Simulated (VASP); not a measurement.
Calculation: PBE GGA, VASP's PBE PAW potentials (set 64) (plane waves; VASP).

VASP ran on this input.

INCAR:
```
SYSTEM = Ge(100) film of 25 layers, H-ended
PREC = Normal
ENCUT = 350
EDIFF = 1E-6
NELM = 100
ALGO = Normal
LREAL = Auto
LASPH = .TRUE.
ISMEAR = 0
SIGMA = 0.05
GGA = PE
LMAXMIX = 4
LWAVE = .FALSE.
LCHARG = .FALSE.
NELMIN = 4
SYMPREC = 1E-4
LVHAR = .TRUE.
LORBIT = 11
```

File POSCAR:
```
Ge(100) film of 25 layers, H-ended
100.9640
  0.0403404679   0.0000000000   0.0000000000
  0.0000000000   0.0403404679   0.0000000000
  0.0000000000   0.0000000000   0.5000000000
Ge H
25 4
Cartesian
  0.0000000000   0.0000000000   0.0789203263
  0.0201702339   0.0403404679   0.0928853225
  0.0201702339   0.0201702339   0.1071983897
  0.0000000000   0.0201702339   0.1215416156
  0.0000000000   0.0403404679   0.1358678814
  0.0201702339   0.0403404679   0.1501452852
  0.0201702339   0.0201702339   0.1644158235
  0.0000000000   0.0201702339   0.1786755755
  0.0403404679   0.0000000000   0.1929514754
  0.0201702339   0.0403404679   0.2072247151
  0.0201702339   0.0201702339   0.2214898949
  0.0000000000   0.0201702339   0.2357448182
  0.0403404679   0.0403404679   0.2500000000
  0.0201702339   0.0403404679   0.2642551819
  0.0201702339   0.0201702339   0.2785101052
  0.0000000000   0.0201702339   0.2927752848
  0.0403404679   0.0403404679   0.3070485245
  0.0201702339   0.0403404679   0.3213244245
  0.0201702339   0.0201702339   0.3355841765
  0.0403404679   0.0201702339   0.3498547148
  0.0403404679   0.0403404679   0.3641321186
  0.0201702339   0.0403404679   0.3784583844
  0.0201702339   0.0201702339   0.3928016103
  0.0000000000   0.0201702339   0.4071146775
  0.0403404679   0.0403404679   0.4210796737
  0.0000000000   0.0121112170   0.0694638775
  0.0000000000   0.0282292509   0.0694638775
  0.0121112170   0.0000000000   0.4305361225
  0.0282292509   0.0000000000   0.4305361225
```

### KPOINTS
```
Automatic mesh
0
Gamma
  8 8 1
0 0 0
```

POTCAR, in this order: Ge H (PBE.64 set). Program: vasp_std. Read from the step before: WAVECAR.

The run wrote:

**OUTCAR**
```
 ion  position               nearest neighbor table
   1  0.000  0.000  0.158-  26 1.55  27 1.55   2 2.48   2 2.48
   2  0.500  0.000  0.186-   1 2.48   1 2.48   3 2.50   3 2.50
   3  0.500  0.500  0.214-   2 2.50   2 2.50   4 2.50   4 2.50
   4  0.000  0.500  0.243-   5 2.50   5 2.50   3 2.50   3 2.50
   5  0.000  0.000  0.272-   6 2.50   6 2.50   4 2.50   4 2.50
   6  0.500  0.000  0.300-   7 2.49   7 2.49   5 2.50   5 2.50
   7  0.500  0.500  0.329-   8 2.49   8 2.49   6 2.49   6 2.49
   8  0.000  0.500  0.357-   7 2.49   7 2.49   9 2.49   9 2.49
   9  0.000  0.000  0.386-  10 2.49  10 2.49   8 2.49   8 2.49
  10  0.500  0.000  0.414-  11 2.49  11 2.49   9 2.49   9 2.49
  11  0.500  0.500  0.443-  12 2.49  12 2.49  10 2.49  10 2.49
  12  0.000  0.500  0.471-  11 2.49  11 2.49  13 2.49  13 2.49
  13  0.000  0.000  0.500-  12 2.49  14 2.49  12 2.49  14 2.49
  14  0.500  0.000  0.529-  15 2.49  15 2.49  13 2.49  13 2.49
  15  0.500  0.500  0.557-  14 2.49  14 2.49  16 2.49  16 2.49
  16  0.000  0.500  0.586-  15 2.49  15 2.49  17 2.49  17 2.49
  17  0.000  0.000  0.614-  16 2.49  16 2.49  18 2.49  18 2.49
  18  0.500  0.000  0.643-  19 2.49  19 2.49  17 2.49  17 2.49
  19  0.500  0.500  0.671-  18 2.49  18 2.49  20 2.49  20 2.49
  20  0.000  0.500  0.700-  19 2.49  19 2.49  21 2.50  21 2.50
  21  0.000  0.000  0.728-  20 2.50  20 2.50  22 2.50  22 2.50
  22  0.500  0.000  0.757-  21 2.50  21 2.50  23 2.50  23 2.50
  23  0.500  0.500  0.786-  24 2.50  24 2.50  22 2.50  22 2.50
  24  0.000  0.500  0.814-  25 2.48  25 2.48  23 2.50  23 2.50
  25  0.000  0.000  0.842-  28 1.55  29 1.55  24 2.48  24 2.48
  26  0.000  0.300  0.139-   1 1.55
  27  0.000  0.700  0.139-   1 1.55
  28  0.300  0.000  0.861-  25 1.55
  29  0.700  0.000  0.861-  25 1.55
  LATTYP: Found a simple tetragonal cell.
 ALAT       =     4.0729350000
 C/A-ratio  =    12.3945017536
 Subroutine PRICEL returns:
 Original cell was already a primitive cell.
 Subroutine GETGRP returns: Found  8 space group operations
The static configuration has the point symmetry D_2d.
The dynamic configuration has the point symmetry D_2d.
 Subroutine INISYM returns: Found  8 space group operations
 Subroutine IBZKPT returns following result:
...
```

OSZICAR:
```
       N       E                     dE             d eps       ncg     rms          rms(c)
DAV:   1    -0.124551095908E+03   -0.12455E+03   -0.91438E-04  3105   0.244E-01    0.225E-02
DAV:   2    -0.124550992265E+03    0.10364E-03   -0.25403E-03  3116   0.404E-01    0.216E-02
DAV:   3    -0.124550837903E+03    0.15436E-03   -0.44686E-04  2702   0.174E-01    0.300E-03
DAV:   4    -0.124550838961E+03   -0.10574E-05   -0.17510E-05  2561   0.140E-02    0.228E-03
DAV:   5    -0.124550839193E+03   -0.23207E-06   -0.32159E-06  2108   0.522E-03
   1 F= -.12455084E+03 E0= -.12455024E+03  d E =-.120010E-02
```

OUTCAR:
```
------------------------ aborting loop because EDIFF is reached ----------------------------------------
  FORCE on cell =-STRESS in cart. coord.  units (eV):
  Direction    XX          YY          ZZ          XY          YZ          ZX
  --------------------------------------------------------------------------------------
  Total        3.8549383      3.8549383      0.6772327      0.0000000      0.0000000     -0.0000000
  in kB        7.3752458      7.3752458      1.2956777      0.0000000      0.0000000     -0.0000000
  external PRESSURE =       5.3487231 kB  Pullay stress =       0.0000000 kB
  volume of cell :      837.44
      direct lattice vectors                 reciprocal lattice vectors
     4.072935000  0.000000000  0.000000000     0.245523192  0.000000000  0.000000000
     0.000000000  4.072935000  0.000000000     0.000000000  0.245523192  0.000000000
     0.000000000  0.000000000 50.482000000     0.000000000  0.000000000  0.019809041
 POSITION                                       TOTAL-FORCE (eV/Angst)
 -----------------------------------------------------------------------------------
      0.00000      0.00000      7.96811         0.000000      0.000000      0.013624
      2.03647      0.00000      9.37807         0.000000      0.000000      0.003599
      2.03647      2.03647     10.82318         0.000000      0.000000     -0.000350
      0.00000      2.03647     12.27133         0.000000      0.000000     -0.025505
      0.00000      0.00000     13.71776         0.000000      0.000000     -0.025903
      2.03647      0.00000     15.15927        -0.000000      0.000000     -0.017815
      2.03647      2.03647     16.60008         0.000000      0.000000     -0.000337
      0.00000      2.03647     18.03980         0.000000      0.000000     -0.002156
      0.00000      0.00000     19.48115         0.000000      0.000000      0.001812
      2.03647      0.00000     20.92224         0.000000      0.000000     -0.001703
      2.03647      2.03647     22.36251         0.000000      0.000000     -0.000538
      0.00000      2.03647     23.80174         0.000000      0.000000     -0.000674
      0.00000      0.00000     25.24100         0.000000      0.000000     -0.000000
      2.03647      0.00000     26.68026         0.000000      0.000000      0.000674
      2.03647      2.03647     28.11949         0.000000      0.000000      0.000538
      0.00000      2.03647     29.55976        -0.000000     -0.000000      0.001703
      0.00000      0.00000     31.00085        -0.000000      0.000000     -0.001812
      2.03647      0.00000     32.44220         0.000000      0.000000      0.002156
      2.03647      2.03647     33.88192         0.000000      0.000000      0.000337
      0.00000      2.03647     35.32273         0.000000      0.000000      0.017815
      0.00000      0.00000     36.76424        -0.000000      0.000000      0.025903
      2.03647      0.00000     38.21067         0.000000      0.000000      0.025505
      2.03647      2.03647     39.65882         0.000000      0.000000      0.000350
      0.00000      2.03647     41.10393         0.000000     -0.000000     -0.003599
      0.00000      0.00000     42.51389         0.000000      0.000000     -0.013624
      0.00000      1.22280      7.01335        -0.000000      0.024997      0.002377
      0.00000      2.85014      7.01335         0.000000     -0.024997      0.002377
      1.22280      0.00000     43.46865         0.024997      0.000000     -0.002377
      2.85014      0.00000     43.46865        -0.024997     -0.000000     -0.002377
 -----------------------------------------------------------------------------------
    total drift:                                0.000000      0.000000     -0.000000
  FREE ENERGIE OF THE ION-ELECTRON SYSTEM (eV)
  ---------------------------------------------------
  free  energy   TOTEN  =      -124.5508391930 eV

  energy  without entropy=     -124.5496390976  energy(sigma->0) =     -124.55023915

 total charge

# of ion       s       p       d       tot
------------------------------------------
    1        1.103   1.365   0.081   2.549
    2        1.123   1.233   0.053   2.409
    3        1.130   1.208   0.054   2.393
    4        1.133   1.206   0.054   2.393
    5        1.134   1.207   0.054   2.396
    6        1.135   1.208   0.055   2.397
    7        1.135   1.209   0.055   2.398
    8        1.135   1.208   0.055   2.398
    9        1.135   1.208   0.055   2.398
   10        1.135   1.208   0.055   2.398
   11        1.135   1.209   0.055   2.399
   12        1.135   1.209   0.055   2.399
   13        1.135   1.209   0.055   2.399
   14        1.135   1.209   0.055   2.399
   15        1.135   1.209   0.055   2.399
   16        1.135   1.208   0.055   2.398
   17        1.135   1.208   0.055   2.398
   18        1.135   1.208   0.055   2.398
   19        1.135   1.209   0.055   2.398
   20        1.135   1.208   0.055   2.397
   21        1.134   1.207   0.054   2.396
   22        1.133   1.206   0.054   2.393
   23        1.130   1.208   0.054   2.393
   24        1.123   1.233   0.053   2.409
   25        1.103   1.365   0.081   2.549
   26        0.539   0.013   0.000   0.552
   27        0.539   0.013   0.000   0.552
   28        0.539   0.013   0.000   0.552
   29        0.539   0.013   0.000   0.552
--------------------------------------------------
tot         30.434  30.616   1.413  62.463
```
(Selected blocks of OUTCAR.)

The cell is a thin slab with vacuum, built from Ge (diamond).
